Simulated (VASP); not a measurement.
```yaml
crystal:
  lattice:
    - [0.00000, 1.78160, 1.78160]
    - [1.78160, 0.00000, 1.78160]
    - [1.78160, 1.78160, 0.00000]
  atoms:
    - { symbol: C, position: [0.50000, 0.50000, 0.50000] }
    - { symbol: C, position: [0.75000, 0.75000, 0.75000] }
```

Computed with r2SCAN meta-GGA, VASP's PBE PAW potentials (set 64) (plane waves; VASP). Settings: 520 eV cut-off, 16×16×16 Γ-centred mesh, Gaussian smearing of 0.010 eV, potentials C.

Give the direction-averaged independent-particle dielectric function (no local fields, no excitons; complex shift of 0.1 eV; fine structure, including the splitting and heights of peaks, carries the noise of the k-mesh).

```json
[
 {"ħω (eV)": "0.00", "ε₁": "5.72", "ε₂": "0.00"},
 {"ħω (eV)": "0.40", "ε₁": "5.72", "ε₂": "0.00"},
 {"ħω (eV)": "0.80", "ε₁": "5.74", "ε₂": "0.00"},
 {"ħω (eV)": "1.30", "ε₁": "5.79", "ε₂": "0.00"},
 {"ħω (eV)": "1.70", "ε₁": "5.84", "ε₂": "0.00"},
 {"ħω (eV)": "2.20", "ε₁": "5.92", "ε₂": "0.00"},
 {"ħω (eV)": "2.60", "ε₁": "6.01", "ε₂": "0.00"},
 {"ħω (eV)": "3.10", "ε₁": "6.14", "ε₂": "0.00"},
 {"ħω (eV)": "3.50", "ε₁": "6.28", "ε₂": "0.00"},
 {"ħω (eV)": "4.00", "ε₁": "6.50", "ε₂": "0.00"},
 {"ħω (eV)": "4.40", "ε₁": "6.72", "ε₂": "0.00"},
 {"ħω (eV)": "4.80", "ε₁": "7.00", "ε₂": "0.00"},
 {"ħω (eV)": "5.30", "ε₁": "7.52", "ε₂": "0.00"},
 {"ħω (eV)": "5.70", "ε₁": "8.24", "ε₂": "0.00"},
 {"ħω (eV)": "6.20", "ε₁": "9.59", "ε₂": "0.82"},
 {"ħω (eV)": "6.60", "ε₁": "7.73", "ε₂": "0.32"},
 {"ħω (eV)": "7.10", "ε₁": "9.43", "ε₂": "4.42"},
 {"ħω (eV)": "7.50", "ε₁": "7.86", "ε₂": "2.31"},
 {"ħω (eV)": "8.00", "ε₁": "8.08", "ε₂": "4.19"},
 {"ħω (eV)": "8.40", "ε₁": "8.39", "ε₂": "5.48"},
 {"ħω (eV)": "8.90", "ε₁": "9.34", "ε₂": "5.50"},
 {"ħω (eV)": "9.30", "ε₁": "8.41", "ε₂": "5.10"},
 {"ħω (eV)": "9.70", "ε₁": "9.26", "ε₂": "7.91"},
 {"ħω (eV)": "10.20", "ε₁": "9.89", "ε₂": "10.53"},
 {"ħω (eV)": "10.60", "ε₁": "9.68", "ε₂": "6.68"},
 {"ħω (eV)": "11.10", "ε₁": "12.79", "ε₂": "11.01"},
 {"ħω (eV)": "11.50", "ε₁": "11.71", "ε₂": "22.23"},
 {"ħω (eV)": "12.00", "ε₁": "1.88", "ε₂": "13.19"},
 {"ħω (eV)": "12.40", "ε₁": "0.05", "ε₂": "30.05"},
 {"ħω (eV)": "12.90", "ε₁": "-8.36", "ε₂": "6.15"},
 {"ħω (eV)": "13.30", "ε₁": "-4.69", "ε₂": "3.28"},
 {"ħω (eV)": "13.80", "ε₁": "-1.74", "ε₂": "5.10"}
]
```
ε₂ peaks at 10.2 eV (height 10.5), 11.6 eV (height 30.5), 12.5 eV (height 37.6); ε₁(0) averages 5.72, so the electronic refractive index below the gap tends to √5.72 = 2.39.

The structure comes from a computed database's C entry (Fd-3m); how it stands against other phases isn't given here. It was relaxed first.
